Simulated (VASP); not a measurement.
Consider the following.

```xyz
3
Lattice="0.0000 3.1779 3.1779 3.1779 0.0000 3.1779 3.1779 3.1779 0.0000" Properties=species:S:1:pos:R:3 pbc="T T T"
Mg     1.5889     1.5889     1.5889
Mg     4.7668     4.7668     4.7668
Ge     0.0000     0.0000     0.0000
```

Level of theory: PBEsol GGA, VASP's PBE PAW potentials (set 64) (plane waves; VASP 6.6.1). Numerical set-up: 480 eV cut-off, 8×8×8 Γ-centred mesh, Gaussian smearing of 0.050 eV, potentials Mg Ge_d.

Each row applies one change to this cell, which was relaxed at other settings and keeps the small stress of the first row; at a fixed cut-off the stress holds a Pulay part, so it need not integrate to ΔE exactly. Stress is in GPa, positive when the cell is compressed; gaps are those on the k-mesh, and 0.00 means metallic or a gap too small to resolve with the 0.050 eV smearing, so the first zero need not mark the strain at which the gap closes.

| change | ΔE (meV/atom) | σxx | σyy | σzz | largest shear component, with its sign (GPa) | gap (eV) |
|---|---|---|---|---|---|---|
| none | 0.0 | 0.05 | 0.05 | 0.05 | 0.00 | 0.08 |
| shear strain γ_xy = +0.5 % with the ions relaxed | 0.1 | 0.06 | 0.06 | 0.06 | -0.22 | 0.06 |
| shear strain γ_xy = -0.5 % with the ions relaxed | 0.1 | 0.06 | 0.06 | 0.06 | 0.22 | 0.06 |
| shear strain γ_xy = +1.0 % with the ions relaxed | 0.3 | 0.06 | 0.06 | 0.06 | -0.44 | 0.04 |
| shear strain γ_xy = -1.0 % with the ions relaxed | 0.3 | 0.06 | 0.06 | 0.06 | 0.44 | 0.04 |
| shear strain γ_xy = +1.5 % with the ions relaxed | 0.7 | 0.07 | 0.07 | 0.07 | -0.65 | 0.00 |
| shear strain γ_xy = -1.5 % with the ions relaxed | 0.7 | 0.06 | 0.06 | 0.06 | 0.65 | 0.00 |
| shear strain γ_xy = +2.0 % with the ions relaxed | 1.2 | 0.07 | 0.07 | 0.07 | -0.87 | 0.00 |
| shear strain γ_xy = -2.0 % with the ions relaxed | 1.2 | 0.07 | 0.07 | 0.07 | 0.87 | 0.00 |
| shear strain γ_xy = +2.5 % with the ions relaxed | 1.8 | 0.09 | 0.09 | 0.07 | -1.08 | 0.00 |
| shear strain γ_xy = -2.5 % with the ions relaxed | 1.8 | 0.09 | 0.09 | 0.07 | 1.08 | 0.00 |
| shear strain γ_xy = +3.0 % with the ions relaxed | 2.6 | 0.10 | 0.10 | 0.08 | -1.29 | 0.00 |
| shear strain γ_xy = -3.0 % with the ions relaxed | 2.6 | 0.10 | 0.10 | 0.08 | 1.29 | 0.00 |

Failed runs are left out, and for metals the shear rows, which the mesh's noise covers.

The compound is Mg2Ge in the antifluorite structure.
